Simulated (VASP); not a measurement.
All values below come from PBE GGA, VASP's PBE PAW potentials (set 64) (plane waves; VASP 6.6.1).

The input files of a VASP run:

**INCAR**
```
# general
SYSTEM  = Tb
PREC    = Accurate
ENCUT   = 400   # plane-wave cut-off (eV)
LREAL   = .FALSE.   # projection in real space or not
LASPH   = .TRUE.   # aspherical one-centre terms

# electronic loop
EDIFF   = 1E-6   # SCF stop (eV)
NELM    = 100   # most electronic steps
ALGO    = Normal   # blocked Davidson
LMAXMIX = 6

# smearing
ISMEAR  = 1
SIGMA   = 0.1

# functional
GGA     = PE   # PBE

# ions
IBRION  = 2   # conjugate gradients
NSW     = 40
ISIF    = 2
EDIFFG  = -0.01   # ionic stop

# output
LWAVE   = .FALSE.
LCHARG  = .FALSE.
```

File KPOINTS:
```
K-points
0
gamma
  9 9 5
```

File POSCAR:
```
Tb
1.0
  1.8360000000  -3.1800450000   0.0000000000
  1.8360000000   3.1800450000   0.0000000000
  0.0000000000   0.0000000000   5.8038000000
Tb
2
Direct
  0.3581512146   0.7072082625   0.2500000000
  0.6666670000   0.3333330000   0.7500000000
```

POTCAR, in this order: Tb_3 (PBE.64 set). Program: vasp_std.

### Question
What will the output report for the number of irreducible k-points (NKPTS), number of bands (NBANDS), largest plane-wave count, number of space-group operations, FFT grid (NGX, NGY, NGZ)?

### Answer

- number of irreducible k-points (NKPTS): 123
- number of bands (NBANDS): 13
- largest plane-wave count: 1254
- number of space-group operations: 4
- FFT grid (NGX, NGY, NGZ): 24 × 24 × 40

The compound is Tb in the hcp structure. In the starting cell atoms are displaced from their ideal sites. This run relaxes the ions in a fixed cell. Symmetry was kept, so distortions that lower it aren't found. The 4f electrons are frozen in the core of the lanthanide potential, so the 4f levels and their magnetism are missing.
